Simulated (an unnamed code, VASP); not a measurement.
# Te2W in two plane-wave programs, part 2 of 2

One calculation is typed for both programs; each brings its own data sets. How far apart do they land? The cell is taken from a series of runs on this material, whose earlier steps may have relaxed, scaled, displaced or heated it; both programs get it as it stands.

VASP 6.6.1 and the unnamed code.

So far: Set-up; the unnamed code: zone-centre phonons, LDA.

### Step 3. VASP: zone-centre phonons, LDA

Level of this step: LDA, no spin polarisation; plane waves and PAW (W, Te) (VASP).

The same cell, functional (in two slightly different forms), mesh and smearing now go to VASP, with its own data sets.

Lines of VASP's logs that name or quote its potential files are left out.

Input file INCAR:

```
SYSTEM = Te2W
PREC = Accurate
ENCUT = 600
EDIFF = 1E-08
NELM = 120
ISMEAR = 1
SIGMA = 0.2
LREAL = .FALSE.
ALGO = Normal
GGA = PW92
NBANDS = 15
LASPH = .TRUE.
LORBIT = 11
LWAVE = .FALSE.
LCHARG = .FALSE.
ISIF = 2
IBRION = 8
GGA_COMPAT = .FALSE.
NELMDL = -8
KPAR = 2
```

Input file POSCAR:

```
Te2W
1.0
    3.5851051492      0.0000000000      0.0000000000
   -1.7925525746      3.1047921344      0.0000000000
    0.0000000000      0.0000000000     30.4240000000
W Te
1 2
Direct
    0.0000000000      0.0000000000      0.3286878780
    0.3333333333      0.6666666667      0.3867477134
    0.6666666667      0.3333333333      0.2706280426
```

Input file KPOINTS:

```
Automatic mesh
0
Gamma
15 15 1
0 0 0
```

The projector-augmented-wave data sets are W and Te (LDA family, release 64).

Launch:

```bash
$ mpirun -np 2 vasp_std
```

Numbers of over 12 decimals in the logs are rounded to 6 here.

The log of the run:

```text
[banner, memory and clock lines left out]
running    2 mpi-ranks, on    1 nodes
 distrk:  each k-point on    1 cores,    2 groups
 distr:  one band on    1 cores,    1 groups

 POSCAR found type information on POSCAR W Te
 POSCAR found :  2 types and       3 ions
|                                                                             |
|               ----> ADVICE to this user running VASP <----                  |
|                                                                             |
|     You enforced a specific xc type in the INCAR file but a different       |
|     [... a line on the potential file left out ...]
|     I HOPE YOU KNOW WHAT YOU ARE DOING!                                     |
|                                                                             |

 LDA part: xc-table for (Slater(with rela. corr.)+PW92), standard interpolation
 POSCAR, INCAR and KPOINTS ok, starting setup
 FFT: planning ... GRIDC
 FFT: planning ... GRID_SOFT
 FFT: planning ... GRID
 WAVECAR not read
 entering main loop
       N       E                     dE             d eps       ncg     rms          rms(c)
DAV:   1     0.122801805249E+03    0.12280E+03   -0.55925E+03   810   0.912E+02
DAV:   2    -0.722104496048E+01   -0.13002E+03   -0.12290E+03  1416   0.142E+02
DAV:   3    -0.215784568156E+02   -0.14357E+02   -0.14156E+02  1125   0.573E+01
DAV:   4    -0.219942965421E+02   -0.41584E+00   -0.41381E+00  1073   0.131E+01
DAV:   5    -0.220082945599E+02   -0.13998E-01   -0.13992E-01  1306   0.228E+00
DAV:   6    -0.220084896943E+02   -0.19513E-03   -0.19513E-03  1150   0.224E-01
DAV:   7    -0.220084939782E+02   -0.42839E-05   -0.42837E-05  1310   0.326E-02
DAV:   8    -0.220084940524E+02   -0.74145E-07   -0.73853E-07  1159   0.355E-03    0.185E+01
DAV:   9    -0.214781773926E+02    0.53032E+00   -0.16680E+00  1097   0.761E+00    0.864E+00
DAV:  10    -0.214283897093E+02    0.49788E-01   -0.16031E+00  1027   0.771E+00    0.419E+00
DAV:  11    -0.212525343810E+02    0.17586E+00   -0.32190E-01   978   0.401E+00    0.884E-01
DAV:  12    -0.212520012864E+02    0.53309E-03   -0.68226E-02  1062   0.151E+00    0.349E-01
DAV:  13    -0.212504543750E+02    0.15469E-02   -0.52801E-03  1055   0.513E-01    0.236E-01
DAV:  14    -0.212507089070E+02   -0.25453E-03   -0.46526E-04  1048   0.153E-01    0.219E-01
[...]
DAV:  25    -0.212515715327E+02   -0.15781E-05   -0.22186E-08   879   0.634E-04    0.928E-04
DAV:  26    -0.212515719842E+02   -0.45147E-06   -0.79064E-09   889   0.451E-04    0.514E-04
DAV:  27    -0.212515726422E+02   -0.65803E-06   -0.11597E-08   796   0.580E-04    0.166E-04
DAV:  28    -0.212515729727E+02   -0.33046E-06   -0.18366E-09   799   0.305E-04    0.228E-04
DAV:  29    -0.212515730115E+02   -0.38820E-07    0.15441E-09   825   0.967E-05    0.205E-04
DAV:  30    -0.212515730775E+02   -0.66037E-07    0.12161E-09   643   0.116E-04    0.121E-04
DAV:  31    -0.212515730927E+02   -0.15218E-07    0.16600E-09   797   0.848E-05    0.368E-05
DAV:  32    -0.212515730998E+02   -0.70318E-08    0.18685E-09   699   0.328E-05
   1 F= -.21251573E+02 E0= -.21252932E+02  d E =0.407574E-02
 Linear response reoptimize wavefunctions to high precision
DAV:   1    -0.212515731054E+02   -0.56193E-08    0.19001E-09   713   0.198E-05
DAV:   2    -0.212515731054E+02    0.26375E-10    0.19335E-09   727   0.790E-06
DAV:   3    -0.212515731054E+02    0.72760E-11    0.19491E-09   657   0.314E-06
 Linear response DOF=           4
 Linear response progress:
  Degree of freedom:   1/  4
       N       E                     dE             d eps       ncg     rms          rms(c)
RMM:   1    -0.119093077935E+00   -0.11909E+00   -0.96893E-02  3164   0.172E+00
RMM:   2    -0.117298872056E+00    0.17942E-02   -0.26309E-03  2946   0.262E-01    0.106E-01
RMM:   3    -0.117099882715E+00    0.19899E-03   -0.15873E-04  3117   0.678E-02    0.591E-02
RMM:   4    -0.117128792954E+00   -0.28910E-04   -0.15857E-04  3065   0.716E-02    0.790E-03
RMM:   5    -0.117145904556E+00   -0.17112E-04   -0.30809E-06  3359   0.114E-02    0.293E-03
RMM:   6    -0.117150248127E+00   -0.43436E-05   -0.18286E-07  3381   0.273E-03    0.119E-03
RMM:   7    -0.117150798672E+00   -0.55054E-06    0.44179E-09  3386   0.109E-03    0.368E-04
RMM:   8    -0.117150515489E+00    0.28318E-06    0.15573E-07  3534   0.350E-04    0.149E-04
RMM:   9    -0.117150324534E+00    0.19096E-06    0.14272E-08  3507   0.126E-04    0.531E-05
RMM:  10    -0.117150248204E+00    0.76330E-07    0.73818E-09  3579   0.462E-05    0.120E-05
RMM:  11    -0.117150255481E+00   -0.72767E-08   -0.17278E-09  3583   0.126E-05    0.433E-06
 first order change of Fermi-energy   0.82348E-03
 force on displaced ion       1 direction 1 :  -7.575   0.000   0.000
 Linear response progress:
  Degree of freedom:   2/  4
       N       E                     dE             d eps       ncg     rms          rms(c)
RMM:   1    -0.160794153493E+00   -0.16079E+00   -0.13485E-01  1483   0.187E+00
RMM:   2    -0.152205086036E+00    0.85891E-02   -0.44670E-03  1243   0.376E-01    0.172E-01
RMM:   3    -0.151654679061E+00    0.55041E-03   -0.49685E-04  1363   0.115E-01    0.967E-02
RMM:   4    -0.151649659985E+00    0.50191E-05   -0.23857E-04  1319   0.852E-02    0.303E-02
RMM:   5    -0.151742702656E+00   -0.93043E-04   -0.25104E-05  1349   0.278E-02    0.105E-02
RMM:   6    -0.151792277386E+00   -0.49575E-04   -0.17406E-06  1408   0.745E-03    0.306E-03
RMM:   7    -0.151790104649E+00    0.21727E-05   -0.30339E-07  1398   0.292E-03    0.143E-03
RMM:   8    -0.151788492318E+00    0.16123E-05   -0.26812E-08  1420   0.944E-04    0.864E-04
RMM:   9    -0.151785829794E+00    0.26625E-05   -0.35923E-08  1412   0.721E-04    0.101E-04
RMM:  10    -0.151785836507E+00   -0.67133E-08   -0.68215E-09  1464   0.186E-04    0.750E-05
 first order change of Fermi-energy  -0.42121E-02
 force on displaced ion       1 direction 3 :  -0.000   0.000 -18.624
 Linear response progress:
  Degree of freedom:   3/  4
       N       E                     dE             d eps       ncg     rms          rms(c)
RMM:   1    -0.398515955516E-01   -0.39852E-01    0.25082E-02  8048   0.106E+00
RMM:   2    -0.395725005970E-01    0.27909E-03   -0.16081E-03  5602   0.264E-01    0.743E-02
RMM:   3    -0.395776607199E-01   -0.51601E-05   -0.10898E-04  5655   0.618E-02    0.433E-02
RMM:   4    -0.395855798718E-01   -0.79192E-05   -0.22064E-05  5789   0.251E-02    0.139E-02
RMM:   5    -0.395858421672E-01   -0.26230E-06   -0.17862E-06  6125   0.715E-03    0.273E-03
RMM:   6    -0.395749220698E-01    0.10920E-04   -0.39901E-07  5843   0.360E-03    0.631E-04
RMM:   7    -0.395744475316E-01    0.47454E-06   -0.22827E-08  6226   0.642E-04    0.480E-04
RMM:   8    -0.395742252588E-01    0.22227E-06    0.52878E-08  6205   0.219E-04    0.186E-04
RMM:   9    -0.395741609319E-01    0.64327E-07    0.25090E-08  6049   0.957E-05    0.545E-05
RMM:  10    -0.395741193904E-01    0.41541E-07    0.58907E-09  6400   0.284E-05    0.186E-05
RMM:  11    -0.395741082577E-01    0.11133E-07   -0.66500E-09  6238   0.809E-06    0.975E-06
RMM:  12    -0.395741004234E-01    0.78343E-08   -0.38946E-09  5732   0.368E-06    0.158E-06
 first order change of Fermi-energy   0.18027E-03
 force on displaced ion       2 direction 1 :  -5.258   0.000  -0.001
 Linear response progress:
  Degree of freedom:   4/  4
       N       E                     dE             d eps       ncg     rms          rms(c)
RMM:   1    -0.868585039074E-01   -0.86859E-01    0.54999E-02  1903   0.116E+00
RMM:   2    -0.860944709318E-01    0.76403E-03   -0.27657E-03  1320   0.321E-01    0.192E-01
RMM:   3    -0.859374346456E-01    0.15704E-03   -0.81786E-04  1354   0.146E-01    0.171E-01
RMM:   4    -0.858640234148E-01    0.73411E-04   -0.20706E-04  1340   0.653E-02    0.936E-02
RMM:   5    -0.858558246390E-01    0.81988E-05   -0.50010E-05  1364   0.397E-02    0.184E-02
RMM:   6    -0.858525795482E-01    0.32451E-05   -0.29020E-06  1448   0.954E-03    0.869E-03
RMM:   7    -0.858478066096E-01    0.47729E-05   -0.12594E-06  1396   0.559E-03    0.239E-03
RMM:   8    -0.858489106435E-01   -0.11040E-05   -0.93832E-08  1430   0.130E-03    0.124E-03
RMM:   9    -0.858501057382E-01   -0.11951E-05   -0.17587E-08  1408   0.721E-04    0.518E-04
RMM:  10    -0.858514168127E-01   -0.13111E-05   -0.32378E-08  1421   0.327E-04    0.193E-04
RMM:  11    -0.858523396465E-01   -0.92283E-06   -0.12914E-07  1451   0.179E-04    0.761E-05
RMM:  12    -0.858536794785E-01   -0.13398E-05   -0.21621E-07  1423   0.277E-04    0.982E-05
RMM:  13    -0.858539957780E-01   -0.31630E-06   -0.46057E-07  1535   0.159E-04    0.390E-05
RMM:  14    -0.858541767829E-01   -0.18100E-06   -0.16800E-07  1501   0.532E-05    0.179E-05
RMM:  15    -0.858542146931E-01   -0.37910E-07   -0.14217E-07  1503   0.957E-05    0.157E-05
RMM:  16    -0.858542243863E-01   -0.96932E-08   -0.95772E-08  1513   0.237E-05    0.143E-05
 first order change of Fermi-energy  -0.17713E+00
 force on displaced ion       2 direction 3 :   0.000  -0.000 -10.678
 Linear response finished
```

OUTCAR, selected parts (step 3):

```text
ion  position               nearest neighbor table
   1  0.000  0.000  0.329-   3 2.72   2 2.72   3 2.72   2 2.72   3 2.72   2 2.72
   2  0.333  0.667  0.387-   1 2.72   1 2.72   1 2.72
   3  0.667  0.333  0.271-   1 2.72   1 2.72   1 2.72

  LATTYP: Found a hexagonal cell.
 ALAT       =     3.5851051492
 C/A-ratio  =     8.4862225050

 Subroutine GETGRP returns: Found 12 space group operations
 (whereof  6 operations were pure point group operations)

The static configuration has the point symmetry C_3v.
 The point group associated with its full space group is D_3d.

 Found     27 irreducible k-points:

   k-points           NKPTS =     27   k-points in BZ     NKDIM =     27   number of bands    NBANDS=     15

   dimension x,y,z NGX =    30 NGY =   30 NGZ =  250
   dimension x,y,z NGXF=    60 NGYF=   60 NGZF=  500

   ENCUT  =  600.0 eV  44.10 Ry    6.64 a.u.   7.16  7.16 60.76*2*pi/ulx,y,z

   NELECT =      18.0000    total number of electrons

 k-points in reciprocal lattice and weights: Automatic mesh
   0.00000000  0.00000000  0.00000000       0.004
   0.06666667  0.00000000  0.00000000       0.027
   0.13333333  0.00000000  0.00000000       0.027
   0.20000000  0.00000000  0.00000000       0.027
   0.26666667  0.00000000  0.00000000       0.027
   0.33333333  0.00000000  0.00000000       0.027
   0.40000000  0.00000000  0.00000000       0.027
   0.46666667  0.00000000  0.00000000       0.027
   0.06666667  0.06666667  0.00000000       0.027
[...]
0.33333333  0.26666667  0.00000000       0.053
   0.33333333  0.33333333  0.00000000       0.009

 average (electrostatic) potential at core
       1 -48.2660       2 -97.3081       3 -97.3081

  Total       -2.4124708     -2.4124708     -0.0768737     -0.0000000      0.0000000      0.0000000
  in kB      -11.4135805    -11.4135805     -0.3636951     -0.0000000      0.0000000      0.0000000
  external PRESSURE =      -7.7302853 kB  Pullay stress =       0.0000000 kB

  energy-cutoff  :      600.00
  volume of cell :      338.65
      direct lattice vectors                 reciprocal lattice vectors
     3.585105149  0.000000000  0.000000000     0.278931847  0.161041377  0.000000000
    -1.792552575  3.104792134  0.000000000     0.000000000  0.322082754  0.000000000
     0.000000000  0.000000000 30.424000000     0.000000000  0.000000000  0.032868788

 POSITION                                       TOTAL-FORCE (eV/Angst)
 -----------------------------------------------------------------------------------
      0.00000      0.00000     10.00000         0.000000      0.000000      0.000000
     -0.00000      2.06986     11.76641         0.000000      0.000000     -0.020175
      1.79255      1.03493      8.23359        -0.000000     -0.000000      0.020175
 -----------------------------------------------------------------------------------
    total drift:                               -0.000000     -0.000000      0.000001

 Eigenvectors and eigenvalues of the dynamical matrix
 ----------------------------------------------------

   1 f  =    6.524413 THz    40.994097 2PiTHz  217.630997 cm-1    26.982793 meV
             X         Y         Z           dx          dy          dz
      0.000000  0.000000 10.000000     0.000000   -0.000000   -0.762622
     -0.000000  2.069861 11.766412     0.000000   -0.000000    0.457388
      1.792553  1.034931  8.233588    -0.000000    0.000000    0.457388

   2 f  =    4.805537 THz    30.194077 2PiTHz  160.295448 cm-1    19.874094 meV
             X         Y         Z           dx          dy          dz
      0.000000  0.000000 10.000000     0.000000   -0.000000   -0.000000
     -0.000000  2.069861 11.766412     0.000000   -0.000000    0.707107
      1.792553  1.034931  8.233588    -0.000000    0.000000   -0.707107

   3 f  =    4.162729 THz    26.155196 2PiTHz  138.853683 cm-1    17.215655 meV
             X         Y         Z           dx          dy          dz
      0.000000  0.000000 10.000000     0.762308    0.000003    0.000000
     -0.000000  2.069861 11.766412    -0.457650   -0.000002    0.000000
      1.792553  1.034931  8.233588    -0.457650   -0.000002    0.000000

   4 f  =    4.162729 THz    26.155196 2PiTHz  138.853683 cm-1    17.215655 meV
             X         Y         Z           dx          dy          dz
      0.000000  0.000000 10.000000     0.000003   -0.762308   -0.000000
     -0.000000  2.069861 11.766412    -0.000002    0.457650   -0.000000
      1.792553  1.034931  8.233588    -0.000002    0.457650    0.000000

   5 f  =    3.589458 THz    22.553231 2PiTHz  119.731438 cm-1    14.844800 meV
             X         Y         Z           dx          dy          dz
      0.000000  0.000000 10.000000    -0.000000   -0.000000    0.000000
     -0.000000  2.069861 11.766412     0.707107    0.000000    0.000000
      1.792553  1.034931  8.233588    -0.707107   -0.000000    0.000000

   6 f  =    3.589458 THz    22.553231 2PiTHz  119.731438 cm-1    14.844800 meV
             X         Y         Z           dx          dy          dz
      0.000000  0.000000 10.000000    -0.000000   -0.000000   -0.000000
     -0.000000  2.069861 11.766412    -0.000000    0.707107    0.000000
      1.792553  1.034931  8.233588     0.000000   -0.707107   -0.000000

   7 f/i=    0.000599 THz     0.003763 2PiTHz    0.019975 cm-1     0.002477 meV
             X         Y         Z           dx          dy          dz
      0.000000  0.000000 10.000000    -0.446745   -0.468301    0.000000
     -0.000000  2.069861 11.766412    -0.372072   -0.390024    0.000000
      1.792553  1.034931  8.233588    -0.372072   -0.390024    0.000000

   8 f/i=    0.000599 THz     0.003763 2PiTHz    0.019975 cm-1     0.002477 meV
             X         Y         Z           dx          dy          dz
      0.000000  0.000000 10.000000    -0.468301    0.446745    0.000000
     -0.000000  2.069861 11.766412    -0.390024    0.372072    0.000000
      1.792553  1.034931  8.233588    -0.390024    0.372072    0.000000

   9 f/i=    0.002236 THz     0.014047 2PiTHz    0.074575 cm-1     0.009246 meV
             X         Y         Z           dx          dy          dz
      0.000000  0.000000 10.000000    -0.000000   -0.000000   -0.646844
     -0.000000  2.069861 11.766412    -0.000000   -0.000000   -0.539256
      1.792553  1.034931  8.233588    -0.000000   -0.000000   -0.539256

 ELASTIC MODULI CONTR FROM IONIC RELAXATION (kBar)
 Direction    XX          YY          ZZ          XY          YZ          ZX
 --------------------------------------------------------------------------------
 XX        -154.7786   -101.7673   -213.8491      0.0000     73.1554     -0.0000
 YY        -101.7673   -154.7786   -213.8491     -0.0000    -73.1554      0.0000
 ZZ        -213.8491   -213.8491   -356.5167      0.0000      0.0000     -0.0000
 XY           0.0000     -0.0000      0.0000    -26.5057     -0.0000     65.5971
 YZ          73.1554    -73.1554      0.0000     -0.0000   -201.9083      0.0000
 ZX          -0.0000      0.0000     -0.0000     65.5971      0.0000   -162.3420
 --------------------------------------------------------------------------------
```

### Step 4. Comparison

Known differences besides the potentials themselves: the unnamed code cuts the interaction across the vacuum, VASP repeats the sheet without a dipole correction; the data sets hold 46 valence electrons in the unnamed code (on its PAW soft_1 files) and 18 in VASP; the cutoff is 420 eV in the unnamed code and 600 eV in VASP; VASP's log shows a relativistic correction to its local exchange, the unnamed code's none. Total energies have different zeros and are not compared.

The two programs side by side:

| quantity | unnamed code | VASP | difference |
| --- | --- | --- | --- |
| optical mode 1 to 2 (cm⁻¹) | 119.8 | 119.7 | +0.08 % |
| optical mode 3 to 4 (cm⁻¹) | 140.2 | 138.9 | +0.93 % |
| optical mode 5 (cm⁻¹) | 159.2 | 160.3 | -0.71 % |
| optical mode 6 (cm⁻¹) | 218.1 | 217.6 | +0.22 % |

Modes are paired by rising frequency, not by their patterns, so a pair may set unlike modes beside each other; they are those without the splitting of longitudinal modes. Where the cell holds vacuum, a pressure given here is an average over it and none of the material.

### Step 5. Outcome

- r.m.s. difference of the optical zone-centre modes, each program's sorted by frequency (zone-centre phonons, LDA): 0.91 cm⁻¹
- difference in optical mode 3 to 4 (zone-centre phonons, LDA): +0.9 %

What this shows: The r.m.s. difference of the optical zone-centre modes, each program's sorted by frequency is 0.91 cm⁻¹ (zone-centre phonons, LDA). The data sets hold unlike numbers of valence electrons (46 in the unnamed code and 18 in VASP), so part of the differences may come from the potentials. Among the rows given in per cent, the largest difference of the zone-centre phonons, LDA pair is in optical mode 3 to 4, +0.9 %. Such differences can come from data sets, numerical settings and the points named under the comparisons, not from the functional's error against experiment.

[Lines on the potential files, build, host, timing and source positions are cut from VASP's logs without a mark.]

[Logs are printed without paths, hosts, clocks, repeated set-up lines and the standing remarks that a program may print on its own settings, such as how far it seeks lower states.]

[Hosts, paths, dates, database ids (printed as entryN), source tags and the programs' standing remarks are cut or masked in the printed files.]

[VASP runs that did not converge can be left out without a line of their own.]
